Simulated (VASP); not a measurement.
Method: PBE GGA, VASP's PBE PAW potentials (set 64) (plane waves; VASP 6.6.1).

The input files of a VASP run:

POSCAR:
```
GaSe
1.0
  3.8265180000   0.0000000000   0.0000000000
 -1.9132590000   3.3138610000   0.0000000000
  0.0000000000   0.0000000000  16.7619260000
Ga Se
4 4
direct
  0.3333330000   0.6666670000   0.1761400000
  0.6666670000   0.3333330000   0.8238600000
  0.6666670000   0.3333330000   0.6761400000
  0.3333330000   0.6666670000   0.3238600000
  0.3333330000   0.6666670000   0.6061300000
  0.6666670000   0.3333330000   0.3938700000
  0.6666670000   0.3333330000   0.1061300000
  0.3333330000   0.6666670000   0.8938700000
```

**KPOINTS**
```
Automatic mesh
0
Gamma
5 5 1
0 0 0
```

INCAR:
```
! general
SYSTEM   =  GaSe
PREC     =  Accurate
ENCUT    =  300   ! plane-wave cut-off (eV)
LREAL    =  .False.   ! projection in real space or not
LASPH    =  .True.

! electronic loop
EDIFF    =  1E-6
NELM     =  100
ALGO     =  Normal
LMAXMIX  =  4

! smearing
ISMEAR   =  0
SIGMA    =  0.01

! functional
GGA      =  PE   ! PBE

! ions
ISIF     =  2   ! forces and stress, cell fixed

! output
LWAVE    =  .False.
LCHARG   =  .False.
```

POTCAR, in this order: Ga_d Se (PBE.64 set). Program: vasp_std.

Task: What will the output report for the number of irreducible k-points (NKPTS), largest plane-wave count, number of space-group operations, FFT grid (NGX, NGY, NGZ)?

Result: 
```json
{
 "number of irreducible k-points (NKPTS)": "5",
 "largest_plane_wave_count": "2555",
 "number_of_space_group_operations": "24",
 "FFT grid (NGX, NGY, NGZ)": "24 × 24 × 96"
}
```

The structure comes from a computed database's GaSe entry (P6_3/mmc). The cell was not relaxed at this level.
